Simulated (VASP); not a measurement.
Input:

```yaml
crystal:
  lattice:
    - [2.06850, -3.58275, 0.00000]
    - [2.06850, 3.58275, 0.00000]
    - [0.00000, 0.00000, 6.71652]
  atoms:
    - { symbol: Cd, position: [0.00000, 0.00000, 0.00000] }
    - { symbol: I, position: [0.33333, 0.66667, 0.24859] }
    - { symbol: I, position: [0.66667, 0.33333, 0.75141] }
```

All values below come from PBEsol GGA, VASP's PBE PAW potentials (set 64) (plane waves; VASP 6.6.1). Run with 480 eV cut-off, 6×6×4 Γ-centred mesh, Gaussian smearing of 0.050 eV, potentials Cd I.

Without a dispersion term in the relaxation, distances and binding between the weakly bound layers, chains or molecules are unreliable, and so is what depends on them.

### Question
Give the stress tensor in GPa (positive for a compressed cell).

### Answer

```
2.76  0.00  0.00
0.00  2.76  0.00
0.00  0.00  2.72
```
The pressure is its mean diagonal, 2.74 GPa.

The compound is CdI2 in the 1T layered structure. This cell was strained or had an atom moved on purpose.
